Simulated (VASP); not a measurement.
Calculation: PBE0 hybrid, VASP's PBE PAW potentials (set 64) (plane waves; VASP 6.6.1).

A VASP calculation is set up with these files.

**KPOINTS**
```
kpoints
0
Gamma
 4 4 4
0 0 0
```

### INCAR
```
ENCUT = 300
PREC = Accurate
ISYM = 3
LMAXMIX = 4
AEXX = 0.25
LREAL = F
SYSTEM = CsI
HFRCUT = -1
SIGMA = 0.01   # width (eV)
PRECFOCK = Fast
LWAVE = F
NELM = 100
LASPH = T
LCHARG = F
ISIF = 2   # forces and stress, cell fixed
GGA = PE   # PBE
LHFCALC = T
ISMEAR = 0   # Gaussian
ALGO = Normal
EDIFF = 1E-6
```

**POSCAR**
```
CsI
4.7748420
  1.0000000000   0.0000000000   0.0000000000
  0.0000000000   1.0000000000   0.0000000000
  0.0000000000   0.0000000000   1.0000000000
Cs I
1 1
Cart
  0.0000000000   0.0000000000   0.0000000000
  0.5000000000   0.5000000000   0.5000000000
```

POTCAR, in this order: Cs_sv I (PBE.64 set). Program: vasp_std.

At this cut-off the stress carries a Pulay error, which pulls relaxed volumes low. Unless said otherwise, spin-orbit coupling is left out, though it shifts the bands of the heavy elements here.

Problem. What does the run give for the energy per atom (σ→0), band gap (on the k-mesh)?

Solution. 
```yaml
energy per atom (σ→0): -3.392 eV/atom
band gap (on the k-mesh): 5.14 eV
```

OSZICAR:
```
...
DAV:  15    -0.678350011087E+01   -0.30804E-04   -0.22899E-05   272   0.347E-02    0.256E-02
DAV:  16    -0.678351810951E+01   -0.17999E-04   -0.11096E-05   276   0.243E-02    0.172E-02
DAV:  17    -0.678352815674E+01   -0.10047E-04   -0.53451E-06   272   0.170E-02    0.124E-02
DAV:  18    -0.678353359028E+01   -0.54335E-05   -0.25741E-06   276   0.119E-02    0.912E-03
DAV:  19    -0.678353645294E+01   -0.28627E-05   -0.11676E-06   196   0.840E-03    0.656E-03
DAV:  20    -0.678353795357E+01   -0.15006E-05   -0.72535E-07   192   0.677E-03    0.494E-03
DAV:  21    -0.678353871495E+01   -0.76137E-06   -0.32667E-07   172   0.454E-03
   1 F= -.67835387E+01 E0= -.67835387E+01  d E =-.313694E-11
```

The structure comes from a computed database's CsI entry; how it stands against other phases isn't given here. The cell was not relaxed at this level.
